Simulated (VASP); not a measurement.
Computed with r2SCAN meta-GGA, VASP's PBE PAW potentials (set 64) (plane waves; VASP).

A VASP calculation is set up with these files.

KPOINTS_OPT:
```
k-points along high-symmetry lines
6
Line-mode
Reciprocal
  0.000000   0.000000   0.000000 ! GAMMA
  0.500000   0.000000   0.000000 ! M

  0.500000   0.000000   0.000000 ! M
  0.333333   0.333333   0.000000 ! K

  0.333333   0.333333   0.000000 ! K
  0.000000   0.000000   0.000000 ! GAMMA

  0.000000   0.000000   0.000000 ! GAMMA
  0.000000   0.000000   0.500000 ! A

  0.000000   0.000000   0.500000 ! A
  0.500000   0.000000   0.500000 ! L

  0.500000   0.000000   0.500000 ! L
  0.333333   0.333333   0.500000 ! H

  0.333333   0.333333   0.500000 ! H
  0.000000   0.000000   0.500000 ! A

  0.500000   0.000000   0.500000 ! L
  0.500000   0.000000   0.000000 ! M

  0.333333   0.333333   0.500000 ! H
  0.333333   0.333333   0.000000 ! K
```

File POSCAR:
```
Sn3Te2Se
1
    4.4226598080     0.0000000000     0.0000000000
   -2.2113299041     3.8301361471    -0.0000000000
    0.0000000000     0.0000000000    10.8045752442
Sn Te Se
3 2 1
Direct
  0.0000000000   0.0000000000   0.5000000000
  0.3333330000   0.6666670000   0.1519824926
  0.6666670000   0.3333330000   0.8480175074
  0.3333330000   0.6666670000   0.6741700607
  0.6666670000   0.3333330000   0.3258299393
  0.0000000000   0.0000000000   0.0000000000
```

**INCAR**
```
ISIF=2   ! forces and stress, cell fixed
EDIFF=1E-7   ! SCF stop (eV)
ISMEAR=-5
LEFG=T
SYSTEM=Sn3Te2Se
LWAVE=F
ALGO=Normal   ! blocked Davidson
METAGGA=R2SCAN
PREC=Accurate
NEDOS=601   ! DOS grid
LMAXMIX=4   ! l cut-off of mixed one-centre charges
LMIXTAU=T
LREAL=F
LCHARG=F
ENCUT=400   ! plane-wave cut-off (eV)
NELM=100   ! most electronic steps
LASPH=T
LORBIT=11   ! lm-projected
```

File KPOINTS:
```
K-points
0
G
  7 7 3
```

POTCAR, in this order: Sn_d Te Se (PBE.64 set). Program: vasp_std.

What VASP printed:

**OSZICAR**
```
       N       E                     dE             d eps       ncg     rms          rms(c)
DAV:   1     0.399886144825E+03    0.39989E+03   -0.25297E+04  1444   0.177E+03
DAV:   2    -0.717711169268E+02   -0.47166E+03   -0.46342E+03  1448   0.462E+02
DAV:   3    -0.146536899598E+03   -0.74766E+02   -0.72933E+02  1748   0.173E+02
DAV:   4    -0.150738499855E+03   -0.42016E+01   -0.41576E+01  1628   0.417E+01
DAV:   5    -0.150904090431E+03   -0.16559E+00   -0.16531E+00  2048   0.850E+00    0.703E+00
DAV:   6    -0.147193602011E+03    0.37105E+01   -0.22656E+00  1972   0.163E+01    0.508E+00
DAV:   7    -0.140424652417E+03    0.67689E+01   -0.16937E+00  1468   0.722E+00    0.162E+00
DAV:   8    -0.141192233746E+03   -0.76758E+00   -0.17941E+00  1480   0.735E+00    0.112E+00
DAV:   9    -0.141008040561E+03    0.18419E+00   -0.10968E-01  1616   0.246E+00    0.687E-01
DAV:  10    -0.141011653355E+03   -0.36128E-02   -0.19716E-02  1600   0.711E-01    0.435E-01
DAV:  11    -0.141178380975E+03   -0.16673E+00   -0.19304E-01  1460   0.265E+00    0.264E-01
DAV:  12    -0.141190979537E+03   -0.12599E-01   -0.19225E-02  1580   0.756E-01    0.135E-01
DAV:  13    -0.141204131762E+03   -0.13152E-01   -0.58867E-03  1520   0.484E-01    0.813E-02
DAV:  14    -0.141205715053E+03   -0.15833E-02   -0.65015E-03  1480   0.508E-01    0.862E-02
DAV:  15    -0.141207506028E+03   -0.17910E-02   -0.10448E-03  1532   0.215E-01    0.506E-02
DAV:  16    -0.141207250509E+03    0.25552E-03   -0.18430E-04  1544   0.801E-02    0.222E-02
DAV:  17    -0.141207485689E+03   -0.23518E-03   -0.10109E-04  1572   0.634E-02    0.776E-03
DAV:  18    -0.141207488697E+03   -0.30077E-05   -0.81479E-06  1804   0.153E-02    0.571E-03
DAV:  19    -0.141207505770E+03   -0.17073E-04   -0.26661E-06  1512   0.122E-02    0.477E-03
DAV:  20    -0.141207539305E+03   -0.33535E-04   -0.74069E-06  1496   0.170E-02    0.255E-03
DAV:  21    -0.141207553043E+03   -0.13738E-04   -0.14768E-05  1496   0.252E-02    0.110E-03
DAV:  22    -0.141207553140E+03   -0.96793E-07   -0.62292E-07  1616   0.485E-03
   1 F= -.14120755E+03 E0= -.14120755E+03  d E =0.000000E+00
       N       E                     dE             ncg
       N       E                     dE             ncg
       N       E                     dE             ncg
```

File OUTCAR:
```
------------------------ aborting loop because EDIFF is reached ----------------------------------------
  FORCE on cell =-STRESS in cart. coord.  units (eV):
  Direction    XX          YY          ZZ          XY          YZ          ZX
  --------------------------------------------------------------------------------------
  Total        0.0461513      0.0461513     -0.0443547     -0.0000000      0.0000000     -0.0000000
  in kB        0.4040075      0.4040076     -0.3882794     -0.0000000      0.0000000     -0.0000000
  external PRESSURE =       0.1399119 kB  Pullay stress =       0.0000000 kB
  volume of cell :      183.02
      direct lattice vectors                 reciprocal lattice vectors
     4.422659808  0.000000000  0.000000000     0.226108279  0.130543662  0.000000000
    -2.211329904  3.830136147  0.000000000     0.000000000  0.261087325  0.000000000
     0.000000000  0.000000000 10.804575244     0.000000000  0.000000000  0.092553384
 POSITION                                       TOTAL-FORCE (eV/Angst)
 -----------------------------------------------------------------------------------
      0.00000      0.00000      5.40229         0.000000      0.000000     -0.000000
     -0.00000      2.55343      1.64211        -0.000000      0.000000      0.007988
      2.21133      1.27671      9.16247         0.000000     -0.000000     -0.007988
     -0.00000      2.55343      7.28412         0.000000      0.000000     -0.002003
      2.21133      1.27671      3.52045         0.000000     -0.000000      0.002003
      0.00000      0.00000      0.00000         0.000000      0.000000     -0.000000
 -----------------------------------------------------------------------------------
    total drift:                               -0.000000     -0.000000      0.000000
  FREE ENERGIE OF THE ION-ELECTRON SYSTEM (eV)
  ---------------------------------------------------
  free  energy   TOTEN  =      -141.2075531400 eV

  energy  without entropy=     -141.2075531400  energy(sigma->0) =     -141.20755314

 total charge

# of ion       s       p       d       tot
------------------------------------------
    1        1.350   0.736   9.980  12.066
    2        1.359   0.700   9.982  12.040
    3        1.359   0.700   9.982  12.040
    4        1.379   2.013   0.029   3.421
    5        1.379   2.013   0.029   3.421
    6        1.475   2.331   0.025   3.832
--------------------------------------------------
tot          8.302   8.492  30.026  46.820
```
(Selected blocks of OUTCAR.)

OUTCAR:
```
 val. band max:        6.2383560209   @ k =   0.0000   0.0000   0.3333

 cond. band min:       6.7773281884   @ k =   0.0000   0.4286   0.3333


 Fermi energy:         6.2788395098

 k-point     1 :       0.0000    0.0000    0.0000
  band No.  band energies     occupation
      1     -16.3228      2.00000
      2     -16.3228      2.00000
      3     -16.3177      2.00000
      4     -16.3177      2.00000
      5     -16.3119      2.00000
      6     -16.3118      2.00000
      7     -16.3084      2.00000
      8     -16.3081      2.00000
      9     -16.3024      2.00000
     10     -16.3024      2.00000
     11     -16.2966      2.00000
     12     -16.2966      2.00000
     13     -16.2802      2.00000
     14     -16.2802      2.00000
     15     -16.2782      2.00000
     16      -7.9708      2.00000
     17      -6.5146      2.00000
     18      -6.0606      2.00000
     19      -1.6064      2.00000
     20      -1.2193      2.00000
     21       1.3383      2.00000
     22       3.4885      2.00000
     23       3.4885      2.00000
     24       3.9193      2.00000
     25       4.2709      2.00000
     26       4.2709      2.00000
     27       4.4025      2.00000
     28       4.4026      2.00000
     29       5.6023      2.00000
     30       5.7609      2.00000
     31       7.5100      0.00000
     32       7.5101      0.00000
     33       7.5705      0.00000
     34       7.5736      0.00000
     35       7.5736      0.00000
     36       7.6561      0.00000

 k-point     2 :       0.1429    0.0000    0.0000
  band No.  band energies     occupation
      1     -16.3254      2.00000
      2     -16.3217      2.00000
      3     -16.3189      2.00000
      4     -16.3170      2.00000
      5     -16.3125      2.00000
      6     -16.3109      2.00000
      7     -16.3078      2.00000
      8     -16.3068      2.00000
      9     -16.3028      2.00000
     10     -16.3021      2.00000
     11     -16.2979      2.00000
     12     -16.2953      2.00000
...
```

The valence and conduction band edges printed above are those of the 7×7×3 mesh alone, which misses the zone face with A, L and H. The gap between them is an artefact of that mesh: with the band path counted too, the run comes out as a metal. For a metal the tetrahedron method with Blöchl corrections gives inexact stress and forces. Unless said otherwise, spin-orbit coupling is left out, though it shifts the bands of the heavy elements here.

The structure comes from a computed database's Sn3Te2Se entry (P-3m1); how it stands against other phases isn't given here. It was relaxed first.
